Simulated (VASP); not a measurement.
VASP input:

**INCAR**
```
SYSTEM = CuAu
PREC = Accurate
ENCUT = 400
EDIFF = 1E-6
NELM = 100
ALGO = Normal
LREAL = .FALSE.
LASPH = .TRUE.
ISMEAR = 1
SIGMA = 0.1
GGA = PE
LMAXMIX = 6
LWAVE = .FALSE.
LCHARG = .FALSE.
ISIF = 2
```

**KPOINTS**
```
Automatic mesh
0
Gamma
10 10 7
0 0 0
```

POSCAR:
```
CuAu
1
    2.8560000000     0.0000000000     0.0000000000
    0.0000000000     2.8560000000     0.0000000000
    0.0000000000     0.0000000000     3.7434000000
Cu Au
1 1
Cartesian
  0.0000000000   0.0000000000   0.0000000000
  0.5000000000   0.5000000000   0.5000000000
```

POTCAR, in this order: Cu Au (PBE.64 set). Program: vasp_std.

Output of the run:

**standard output**
```
 POSCAR found type information on POSCAR CuAu
 POSCAR found :  2 types and       2 ions
 Reading from existing POTCAR
 Reading from existing POTCAR
 LDA part: xc-table for (Slater+PW92), standard interpolation

 -----------------------------------------------------------------------------
|                                                                             |
|           W    W    AA    RRRRR   N    N  II  N    N   GGGG   !!!           |
|           W    W   A  A   R    R  NN   N  II  NN   N  G    G  !!!           |
|           W    W  A    A  R    R  N N  N  II  N N  N  G       !!!           |
|           W WW W  AAAAAA  RRRRR   N  N N  II  N  N N  G  GGG   !            |
|           WW  WW  A    A  R   R   N   NN  II  N   NN  G    G                |
|           W    W  A    A  R    R  N    N  II  N    N   GGGG   !!!           |
|                                                                             |
|     The distance between some ions is very small. Please check the          |
|     nearest-neighbor list in the OUTCAR file.                               |
|     I HOPE YOU KNOW WHAT YOU ARE DOING!                                     |
|                                                                             |
 -----------------------------------------------------------------------------

 POSCAR, INCAR and KPOINTS ok, starting setup
 WAVECAR not read
 entering main loop
       N       E                     dE             d eps       ncg     rms          rms(c)
DAV:   1     0.274888266107E+03    0.27489E+03   -0.12483E+04  5944   0.232E+03
DAV:   2     0.133511161427E+03   -0.14138E+03   -0.13907E+03  6034   0.447E+02
DAV:   3     0.123095912852E+03   -0.10415E+02   -0.10397E+02  7518   0.112E+02
DAV:   4     0.122692459429E+03   -0.40345E+00   -0.40342E+00  7169   0.192E+01
DAV:   5     0.122673222023E+03   -0.19237E-01   -0.19237E-01  7670   0.413E+00    0.161E+02
DAV:   6     0.135317552850E+03    0.12644E+02   -0.27709E+01  7756   0.190E+02    0.100E+02
DAV:   7     0.135520457595E+03    0.20290E+00   -0.12928E+01  9380   0.918E+01    0.192E+01
DAV:   8     0.136007112233E+03    0.48665E+00   -0.67435E+00  7308   0.106E+02    0.426E+00
DAV:   9     0.136107366972E+03    0.10025E+00   -0.73463E-01  7380   0.357E+01    0.293E+00
DAV:  10     0.136104005856E+03   -0.33611E-02   -0.41022E-02  7720   0.209E+00    0.577E-01
DAV:  11     0.136104114726E+03    0.10887E-03   -0.38084E-03  9304   0.136E+00    0.342E-01
DAV:  12     0.136104285346E+03    0.17062E-03   -0.14400E-03  7371   0.155E+00    0.120E-01
DAV:  13     0.136104299543E+03    0.14198E-04   -0.10326E-04  9317   0.399E-01    0.175E-02
DAV:  14     0.136104300856E+03    0.13132E-05   -0.97541E-06  9079   0.560E-02    0.123E-02
DAV:  15     0.136104300873E+03    0.16269E-07   -0.63474E-07  3773   0.143E-02
   1 F= 0.13610430E+03 E0= 0.13610432E+03  d E =-.616505E-04
```

### OUTCAR
```
------------------------ aborting loop because EDIFF is reached ----------------------------------------
  FORCE on cell =-STRESS in cart. coord.  units (eV):
  Direction    XX          YY          ZZ          XY          YZ          ZX
  --------------------------------------------------------------------------------------
  Total      226.6213412    226.6213412    219.7355841    220.0260442    220.7912138    220.7912459
  in kB    11891.2838380  11891.2838380  11529.9741269  11545.2151583  11585.3651678  11585.3668529
  external PRESSURE =   11770.8472677 kB  Pullay stress =       0.0000000 kB
  volume of cell :       30.53
      direct lattice vectors                 reciprocal lattice vectors
     2.856000000  0.000000000  0.000000000     0.350140056  0.000000000  0.000000000
     0.000000000  2.856000000  0.000000000     0.000000000  0.350140056  0.000000000
     0.000000000  0.000000000  3.743400000     0.000000000  0.000000000  0.267136827
 POSITION                                       TOTAL-FORCE (eV/Angst)
 -----------------------------------------------------------------------------------
      0.00000      0.00000      0.00000      -441.427413   -441.427413   -441.570841
      0.50000      0.50000      0.50000       441.427413    441.427413    441.570841
 -----------------------------------------------------------------------------------
    total drift:                                0.001131      0.001131      0.003519
  FREE ENERGIE OF THE ION-ELECTRON SYSTEM (eV)
  ---------------------------------------------------
  free  energy   TOTEN  =       136.1043008727 eV

  energy  without entropy=      136.1043625232  energy(sigma->0) =      136.10432142
```
(Selected blocks of OUTCAR.)

**Question.** Read the log: what went wrong, and how is it fixed?

**Answer.** The cause: fractional coordinates stand under the word Cartesian. The run ends without an error. Against the sound run, the energy per atom (σ→0) rises by 71.578 eV/atom; the pressure rises by 1179.34 GPa; the largest force goes up by 764.658 eV/Å. To mend it, correct POSCAR.
File POSCAR:
```
CuAu
1
    2.8560000000     0.0000000000     0.0000000000
    0.0000000000     2.8560000000     0.0000000000
    0.0000000000     0.0000000000     3.7434000000
Cu Au
1 1
Direct
  0.0000000000   0.0000000000   0.0000000000
  0.5000000000   0.5000000000   0.5000000000
```
The mended run (PBE GGA, plane waves, VASP's PBE PAW potentials (set 64)) converges, and its OSZICAR ends with
```
   1 F= -.70510364E+01 E0= -.70508627E+01  d E =-.521145E-03
```

The compound is CuAu in the L1_0 structure. The cell was not relaxed at this level, atoms are displaced from their ideal sites.
